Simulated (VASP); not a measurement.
A convergence study with VASP on AlAs (zinc blende): a few settings are varied, all else stays as given below, so the limit is that of these other settings.

```xyz
2
Lattice="0.0000 2.8300 2.8300 2.8300 0.0000 2.8300 2.8300 2.8300 0.0000" Properties=species:S:1:pos:R:3 pbc="T T T"
Al     0.0000     0.0000     0.0000
As     1.4150     1.4150     1.4150
```

Method: HSE06 screened hybrid, VASP's PBE PAW potentials (set 64) (plane waves; VASP). The last row used: 520 eV cut-off, 4×4×4 Γ-centred mesh, Gaussian smearing of 0.050 eV, potentials Al As.

```tsv
setting	E (eV/atom)	pressure (GPa)	electronic steps
ENCUT = 300, PRECFOCK = Fast	…	…	20
ENCUT = 400, PRECFOCK = Fast	-5.4501	0.95	20
ENCUT = 520, PRECFOCK = Fast	-5.4503	0.97	20
ENCUT = 300, PRECFOCK = Normal	-5.4489	0.95	20
ENCUT = 400, PRECFOCK = Normal	-5.4501	0.95	20
ENCUT = 520, PRECFOCK = Normal	-5.4503	0.97	20
ENCUT = 300, PRECFOCK = Accurate	-5.4489	0.95	20
ENCUT = 400, PRECFOCK = Accurate	-5.4501	0.95	20
ENCUT = 520, PRECFOCK = Accurate	-5.4503	0.97	20
```

Fill in the missing entries.

- ENCUT = 300, PRECFOCK = Fast, E (eV/atom): -5.4490
- ENCUT = 300, PRECFOCK = Fast, pressure (GPa): 0.96

Left out are rungs that failed or repeat a setting and relaxations that didn't move; long series are thinned to 24 rows.

The compound is AlAs in the zinc blende structure. The cell was not relaxed at this level.
